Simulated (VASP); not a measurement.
# CeGa2Au2 (I4/mmm) in VASP: relaxation of the atoms with PBE

Aim: the relaxation of the atoms of CeGa2Au2 with PBE.

Program: VASP 6.6.1. These are calculated values, not measurements. Logs are shortened: lines on timing, memory, paths and dates and some standing lists are left out, and cuts for length are marked.

## (1) The cell of the first run

Symmetry: I4/mmm, No. 139, tetragonal system. Conventional cell: a = 4.464 Å, b = 4.464 Å, c = 10.567 Å, α = 90.00°, β = 90.00°, γ = 90.00°. Au (site symmetry -4m2) has 4 Ga at 2.68 Å and 4 Au at 3.16 Å and 4 Ce at 3.46 Å within 3.5 Å. Within 3.1 Å of Ga (site symmetry 4mm) lie 1 Ga at 2.32 Å and 4 Au at 2.68 Å. Ce (site symmetry 4/mmm) has 10 Ga at 3.36 to 4.12 Å and 8 Au at 3.46 Å and 4 Ce at 4.46 Å within 4.5 Å.

## (2) Relaxation of the atoms, PBE

INCAR reads:

```
SYSTEM = CeGa2Au2
PREC = Accurate
ENCUT = 450
EDIFF = 1E-7
ISMEAR = -1
SIGMA = 0.1
LREAL = .FALSE.
LASPH = .TRUE.
NELM = 200
ALGO = Normal
ISIF = 2
LWAVE = .FALSE.
LCHARG = .FALSE.
GGA = PE
IBRION = 2
NSW = 60
EDIFFG = -0.01
GGA_COMPAT = .FALSE.
NELMIN = 4
LMAXMIX = 6
```

KPOINTS reads:

```
Automatic mesh
0
G
  6 6 6
  0 0 0
```

POSCAR reads:

```
CeGa2Au2
1.0
    0.0000000000      4.4643540000      0.0000000000
    4.4643540000      0.0000000000      0.0000000000
    2.2321770000      2.2321770000     -5.2837480000
Au Ga Ce
2 2 1
Direct
    0.7500000000      0.2500000000      0.5000000000
    0.2500000000      0.7500000000      0.5000000000
    0.3900000000      0.3900000000      0.2200000000
    0.6100000000      0.6100000000      0.7800000000
    0.0000000000      0.0000000000      0.0000000000
```

Potentials or basis: VASP PAW PBE potentials, release 64 (Au, Ga_d, Ce).

Command:

```bash
> cat potpaw_PBE.64/Au/POTCAR potpaw_PBE.64/Ga_d/POTCAR potpaw_PBE.64/Ce/POTCAR > POTCAR
> mpirun -np 1 vasp_std > vasp.out
```

OUTCAR:

```text
SYSTEM = CeGa2Au2
   PREC = Accurate
   ENCUT = 450
   EDIFF = 1E-7
   ISMEAR = -1
   LREAL = .FALSE.
   LASPH = .TRUE.
   NELM = 200
   ISIF = 2
   GGA = PE
   IBRION = 2
   NSW = 60
   EDIFFG = -0.01
   NELMIN = 4

 ion  position               nearest neighbor table
   1  0.750  0.250  0.500-   3 2.68   3 2.68   4 2.68   4 2.68   2 3.16   2 3.16   2 3.16   2 3.16

   2  0.250  0.750  0.500-   3 2.68   3 2.68   4 2.68   4 2.68   1 3.16   1 3.16   1 3.16   1 3.16

   3  0.390  0.390  0.220-   4 2.32   2 2.68   1 2.68   2 2.68   1 2.68
   4  0.610  0.610  0.780-   3 2.32   1 2.68   1 2.68   2 2.68   2 2.68
   5  0.000  0.000  0.000-

  LATTYP: Found a body centered tetragonal cell.
 ALAT       =     4.4643540000
 C/A-ratio  =     2.3670828971

  Lattice vectors:

 A1 = (  -2.2321770000,   2.2321770000,   5.2837480000)
 A2 = (   2.2321770000,  -2.2321770000,   5.2837480000)
 A3 = (   2.2321770000,   2.2321770000,  -5.2837480000)

Analysis of symmetry for initial positions (statically):
=====================================================================
 Subroutine PRICEL returns:
 Original cell was already a primitive cell.

 Routine SETGRP: Setting up the symmetry group for a
 body centered tetragonal supercell.

 Subroutine GETGRP returns: Found 16 space group operations
 (whereof 16 operations were pure point group operations)
 out of a pool of 16 trial point group operations.

The static configuration has the point symmetry D_4h.

Analysis of symmetry for dynamics (positions and initial velocities):
=====================================================================
 Subroutine PRICEL returns:
 Original cell was already a primitive cell.

 Routine SETGRP: Setting up the symmetry group for a
 body centered tetragonal supercell.

 Subroutine GETGRP returns: Found 16 space group operations
 (whereof 16 operations were pure point group operations)
 out of a pool of 16 trial point group operations.

The dynamic configuration has the point symmetry D_4h.

 Subroutine INISYM returns: Found 16 space group operations
 (whereof 16 operations are pure point group operations),
 and found     1 'primitive' translations

----------------------------------------------------------------------------------------

                                     Primitive cell

  volume of cell :     105.3075

  direct lattice vectors                    reciprocal lattice vectors
     0.000000000  4.464354000  0.000000000     0.000000000  0.223996574  0.094629797
     4.464354000  0.000000000  0.000000000     0.223996574  0.000000000  0.094629797
     2.232177000  2.232177000 -5.283748000     0.000000000  0.000000000 -0.189259594

  length of vectors
     4.464354000  4.464354000  6.154934707     0.243165095  0.243165095  0.189259594

  position of ions in fractional coordinates (direct lattice)
     0.750000000  0.250000000  0.500000000
     0.250000000  0.750000000  0.500000000
     0.390000000  0.390000000  0.220000000
     0.610000000  0.610000000  0.780000000
     0.000000000  0.000000000  0.000000000

  ion indices of the primitive-cell ions
   primitive index   ion index
                 1           1
                 2           2
                 3           3
                 4           4
                 5           5

----------------------------------------------------------------------------------------

 KPOINTS: Automatic mesh

Automatic generation of k-mesh.
 Grid dimensions read from file:
 generate k-points for:    6    6    6

 Generating k-lattice:

  Cartesian coordinates                     Fractional coordinates (reciprocal lattice)
     0.000000000  0.037332762  0.015771633     0.166666667  0.000000000 -0.000000000
     0.037332762  0.000000000  0.015771633     0.000000000  0.166666667 -0.000000000
     0.000000000  0.000000000 -0.031543266     0.000000000  0.000000000  0.166666667

  Length of vectors
     0.040527516  0.040527516  0.031543266

  Shift w.r.t. Gamma in fractional coordinates (k-lattice)
     0.000000000  0.000000000  0.000000000

 Subroutine IBZKPT returns following result:
 ===========================================

 Found     30 irreducible k-points:

 Following reciprocal coordinates:
            Coordinates               Weight
  0.000000  0.000000  0.000000      1.000000
  0.166667  0.000000  0.000000      8.000000
  0.333333  0.000000  0.000000      8.000000
  0.500000  0.000000  0.000000      4.000000
  0.166667  0.166667  0.000000      8.000000
  0.333333  0.166667  0.000000     16.000000
[... 16 lines left out ...]
 -0.333333 -0.333333  0.166667      4.000000
 -0.166667 -0.333333  0.166667     16.000000
 [... further k-points ...]
   k-points           NKPTS =     30   k-points in BZ     NKDIM =     30   number of bands    NBANDS=     36
   number of dos      NEDOS =    301   number of ions     NIONS =      5
   total plane-waves  NPLWV =  49152
   dimension x,y,z NGX =    32 NGY =   32 NGZ =   48
   dimension x,y,z NGXF=    64 NGYF=   64 NGZF=   96
   ions per type =               2   2   1
   NGX,Y,Z   is equivalent  to a cutoff of  11.92, 11.92, 12.96 a.u.
   NGXF,Y,Z  is equivalent  to a cutoff of  23.83, 23.83, 25.93 a.u.
 SYSTEM =  CeGa2Au2
   PREC   = accura    normal or accurate (medium, high low for compatibility)
   ISTART =      0    job   : 0-new  1-cont  2-samecut
   ICHARG =      2    charge: 1-file 2-atom 10-const
   ISPIN  =      1    spin polarized calculation?
   LNONCOLLINEAR =      F non collinear calculations
   LSORBIT =      F    spin-orbit coupling
   LASPH  =      T    aspherical Exc in radial PAW
   ENCUT  =  450.0 eV  33.07 Ry    5.75 a.u.   7.72  7.72 10.65*2*pi/ulx,y,z
   NELM   =    200;   NELMIN=  4; NELMDL= -5     # of ELM steps
   EDIFF  = 0.1E-06   stopping-criterion for ELM
   LREAL  =      F    real-space projection
   EDIFFG = -.1E-01   stopping-criterion for IOM
   NSW    =     60    number of steps for IOM
   IBRION =      2    ionic relax: 0-MD 1-quasi-New 2-CG
   NFREE  =      1    steps in history (QN), initial steepest desc. (CG)
   ISIF   =      2    stress and relaxation
   ISYM   =      2    0-nonsym 1-usesym 2-fastsym
   POTIM  = 0.5000    time-step for ionic-motion
   TEBEG  =    0.0;   TEEND  =   0.0 temperature during run
   PSTRESS=    0.0 pullay stress
   NELECT =      60.0000    total number of electrons
   NUPDOWN=      -1.0000    fix difference up-down
   EMIN   =  10.00;   EMAX   =-10.00  energy-range for DOS
   EFERMI =   0.00;   METHOD = LEGACY
   ISMEAR =    -1;   SIGMA  =   0.10  broadening in eV -4-tet -1-fermi 0-gaus
   EFERMI_NEDOS =   21; number of points for ismear=-14 and -15
   IALGO  =     38    algorithm
   IMIX   =      4    mixing-type and parameters
     AMIX     =   0.40;   BMIX     =  1.00
     AMIX_MAG =   1.60;   BMIX_MAG =  1.00
  volume/ion in A,a.u.               =      21.06       142.13
  Fermi-wavevector in a.u.,A,eV,Ry     =   1.357184  2.564706 25.061237  1.841949
  Thomas-Fermi vector in A             =   2.484124
   LORBIT       =      0    0 simple, 1 ext, 2 COOP (PROOUT), +10 PAW based schemes
   GGA     = PE    functional components
   LHFCALC =     F    Hartree Fock is set to
   AEXX    =    0.0000 exact exchange contribution
   IVDW    =     0    specifies the selected vdW correction
   LEPSILON=     F    determine dielectric tensor
   LRPA    =     F    only Hartree local field effects (RPA)
 conjugate gradient relaxation of ions
 non-spin polarized calculation
  energy-cutoff  :      450.00
  volume of cell :      105.31
 maximum number of plane-waves:      2298
   NGX = 15   NGY = 15   NGZ = 21

--------------------------------------- Ionic step        1  -------------------------------------------

 number of electron      60.0000004 magnetization

 Free energy of the ion-electron system (eV)
  ---------------------------------------------------
  ext. energy  EPLUGINS =         0.00000000
  ---------------------------------------------------
  free energy    TOTEN  =       -21.03118666 eV

  energy without entropy =      -20.75495283  energy(sigma->0) =      -20.89306975

------------------------ aborting loop because EDIFF is reached ----------------------------------------

  FORCE on cell =-STRESS in cart. coord.  units (eV):
  Direction    XX          YY          ZZ          XY          YZ          ZX
  --------------------------------------------------------------------------------------
  -------------------------------------------------------------------------------------
  Total       -1.9349851     -1.9349851     -0.5691017      0.0000000     -0.0000000      0.0000000
  in kB      -29.4393944    -29.4393944     -8.6584698      0.0000000     -0.0000000      0.0000000
  external PRESSURE =     -22.5124195 kB  Pullay stress =       0.0000000 kB

 VOLUME and BASIS-vectors are now :
 -----------------------------------------------------------------------------
  energy-cutoff  :      450.00
  volume of cell :      105.31
      direct lattice vectors                 reciprocal lattice vectors
     0.000000000  4.464354000  0.000000000     0.000000000  0.223996574  0.094629797
     4.464354000  0.000000000  0.000000000     0.223996574  0.000000000  0.094629797
     2.232177000  2.232177000 -5.283748000     0.000000000  0.000000000 -0.189259594
[... 79 lines left out ...]
 POSITION                                       TOTAL-FORCE (eV/Angst)
 -----------------------------------------------------------------------------------
      2.23218      4.46435     -2.64187         0.000000      0.000000      0.000000
      4.46435      2.23218     -2.64187        -0.000000     -0.000000      0.000000
      2.23218      2.23218     -1.24520        -0.000000     -0.000000      0.012761
      4.46435      4.46435     -4.03855         0.000000      0.000000     -0.012761
      0.00000      0.00000      0.00000        -0.000000     -0.000000      0.000000
 -----------------------------------------------------------------------------------
    total drift:                               -0.000000     -0.000000      0.000000

  FREE ENERGIE OF THE ION-ELECTRON SYSTEM (eV)
  ---------------------------------------------------
  free  energy   TOTEN  =       -21.1281780353 eV

  energy  without entropy=      -20.8393342913  energy(sigma->0) =      -20.98375616

--------------------------------------- Ionic step        4  -------------------------------------------

 number of electron      60.0000000 magnetization

 Free energy of the ion-electron system (eV)
  ---------------------------------------------------
  ext. energy  EPLUGINS =         0.00000000
  ---------------------------------------------------
  free energy    TOTEN  =       -21.12818640 eV

  energy without entropy =      -20.83954930  energy(sigma->0) =      -20.98386785

 E-fermi :   7.2295     XC(G=0): -11.2601

 val. band max:        7.2017989540   @ k =   0.3333   0.3333   0.0000
 cond. band min:       7.2428420457   @ k =  -0.1667   0.1667   0.0000
 fundamental gap:      0.0410430917
 Fermi energy:         7.2294631143

 k-point     1 :       0.0000    0.0000    0.0000
  band No.  band energies     occupation
      1     -27.5743      2.00000
      2     -10.3905      2.00000
      3     -10.2911      2.00000
      4     -10.2911      2.00000
      5      -7.5931      2.00000
      6      -7.4651      2.00000
[... 925 lines left out ...]
     35       7.6499      0.02943
     36       7.8837      0.00288

 [... further k-points ...]

------------------------ aborting loop because EDIFF is reached ----------------------------------------

  FORCE on cell =-STRESS in cart. coord.  units (eV):
  Direction    XX          YY          ZZ          XY          YZ          ZX
  --------------------------------------------------------------------------------------
  -------------------------------------------------------------------------------------
  Total       -0.9013775     -0.9013775     -1.7405531      0.0000000     -0.0000000      0.0000000
  in kB      -13.7138037    -13.7138037    -26.4812525      0.0000000     -0.0000000      0.0000000
  external PRESSURE =     -17.9696200 kB  Pullay stress =       0.0000000 kB

 VOLUME and BASIS-vectors are now :
 -----------------------------------------------------------------------------
  energy-cutoff  :      450.00
  volume of cell :      105.31
      direct lattice vectors                 reciprocal lattice vectors
     0.000000000  4.464354000  0.000000000     0.000000000  0.223996574  0.094629797
     4.464354000  0.000000000  0.000000000     0.223996574  0.000000000  0.094629797
     2.232177000  2.232177000 -5.283748000     0.000000000  0.000000000 -0.189259594

 POSITION                                       TOTAL-FORCE (eV/Angst)
 -----------------------------------------------------------------------------------
      2.23218      4.46435     -2.64187         0.000000     -0.000000      0.000000
      4.46435      2.23218     -2.64187        -0.000000      0.000000      0.000000
      2.23218      2.23218     -1.24354         0.000000      0.000000     -0.007958
      4.46435      4.46435     -4.04021        -0.000000     -0.000000      0.007958
      0.00000      0.00000     -0.00000        -0.000000      0.000000      0.000000
 -----------------------------------------------------------------------------------
    total drift:                               -0.000000     -0.000000      0.000000

  FREE ENERGIE OF THE ION-ELECTRON SYSTEM (eV)
  ---------------------------------------------------
  free  energy   TOTEN  =       -21.1281864027 eV

  energy  without entropy=      -20.8395492989  energy(sigma->0) =      -20.98386785

 reached required accuracy - stopping structural energy minimisation
```

Run time: 13 min. Hardware: 1 thread of AMD EPYC 7R43 (Zen 3), shared host; peak memory 0.25 GiB.

Results:

```
Free energy                  : -21.1282 eV
Energy gained by relaxing    : 19.4 meV/atom
Ionic steps                  : 4
Pressure after relaxing      : -1.8 GPa
Largest force after relaxing : 0.008 eV/Å
Band gap on the k mesh       : zero (bands 30 and 31 overlap by 1.13 eV)
```

Forces in eV/Å, atoms in the order of the input:
```
Au   0.000  0.000  0.000
Au   0.000  0.000  0.000
Ga   0.000  0.000 -0.008
Ga   0.000  0.000  0.008
Ce   0.000  0.000  0.000
```

Stress tensor (GPa, compression positive):
```
-1.37  0.00  0.00
 0.00 -1.37  0.00
 0.00  0.00 -2.65
```

Step by step:
| step | energy change (eV) | largest force (eV/Å) | pressure (GPa) |
| --- | --- | --- | --- |
| 1 | 0.0000 | 1.2870 | -2.25 |
| 2 | -0.0920 | 0.2583 | -1.98 |
| 3 | -0.0970 | 0.0128 | -1.78 |
| 4 | -0.0970 | 0.0080 | -1.80 |

Final structure:
```
Au Ga Ce
1.0
     0.00000    4.46435    0.00000
     4.46435    0.00000    0.00000
     2.23218    2.23218   -5.28375
Au Ga Ce
2 2 1
Direct
  0.75000 0.25000 0.50000
  0.25000 0.75000 0.50000
  0.38232 0.38232 0.23535
  0.61768 0.61768 0.76465
  0.00000 0.00000 0.00000
```

Levels at points of the mesh, in eV from the Fermi level:
| k point | band 27 | band 28 | band 29 | band 30 | band 31 | band 32 | band 33 | band 34 |
| --- | --- | --- | --- | --- | --- | --- | --- | --- |
| (0.00, 0.00, 0.00) | -2.59 | -0.87 | -0.87 | -0.23 | 0.14 | 0.15 | 0.15 | 0.37 |
| (0.50, 0.00, 0.00) | -3.06 | -1.90 | -0.14 | 0.13 | 0.28 | 0.30 | 0.36 | 0.39 |
| (0.50, 0.50, 0.00) | -1.98 | -1.95 | -1.93 | -1.00 | -0.86 | 0.29 | 0.31 | 0.33 |
| (0.00, 0.00, 0.50) | -0.68 | -0.68 | -0.15 | 0.23 | 0.30 | 0.30 | 0.31 | 0.40 |

Caveat: the highest band is partly filled, so the run has too few bands; spin-orbit coupling is left out, which moves the levels of the heavy elements; semilocal functionals describe open f shells poorly, which spoils levels, moments and volumes. Spin polarisation is off, so any magnetic state and its effect on volume and gap are missing.

The gap in the log of VASP goes by the Fermi energy; the results here count the filled bands.